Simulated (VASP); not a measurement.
Given:

```
CsBr3Ge
1.0
    3.96929     2.29167     3.33497
   -3.96929     2.29167     3.33497
    0.00000    -4.58334     3.33497
Cs Ge Br
1 1 3
Cartesian
  0.00000   0.00000   0.01301
  0.00000   0.00000   4.77314
 -1.89257  -1.09268   3.46700
  1.89257  -1.09268   3.46700
  0.00000   2.18536   3.46700
```

Computed with PBEsol GGA, VASP's PBE PAW potentials (set 64) (plane waves; VASP 6.6.1). Run with 300 eV cut-off, 3×3×3 Γ-centred mesh, Fermi-Dirac smearing of 0.050 eV, potentials Cs_sv Ge_d Br.

At this cut-off the stress carries a Pulay error, which pulls relaxed volumes low. Energy and stress use the plane-wave basis of the starting cell.

**Question.** The ions, cell shape and volume are relaxed. Which structure does the run end with?

**Answer.** 
```
CsBr3Ge
1.0
    3.84339     2.21898     3.13615
   -3.84339     2.21898     3.13615
    0.00000    -4.43797     3.13615
Cs Ge Br
1 1 3
Direct
  0.00342   0.00342   0.00342
  0.50375   0.50375   0.50375
  0.00321   0.50379   0.50379
  0.50379   0.00321   0.50379
  0.50379   0.50379   0.00321
```
Space group Pm-3m (221), at a tolerance of 0.03 Å.

**Question.** How do energy and volume change from the first to the last step?

**Answer.** The energy (σ→0) changes by -32.3 meV/atom and the volume by -11.8 %, in 16 ionic steps.

The structure comes from a computed database's CsGeBr3 entry (R3m); how it stands against other phases isn't given here. This run relaxes it. It ends in space group Pm-3m, so the polar distortion of the start is lost. Real CsGeBr3 is polar (R3m) at room temperature and cubic only when hot. The 3×3×3 Γ-centred mesh misses the zone corner R, where the cubic phase has its band edges, and the low cut-off shifts the volume, so this run doesn't show that PBEsol favours the cubic phase. The R3m symmetry of the start was kept, so distortions that lower that symmetry aren't found. The run is one of a series of settings (EDIFFG = -0.01, IBRION = 2, ISIF = 3, NSW = 50 against the base run), some of them coarse on purpose.
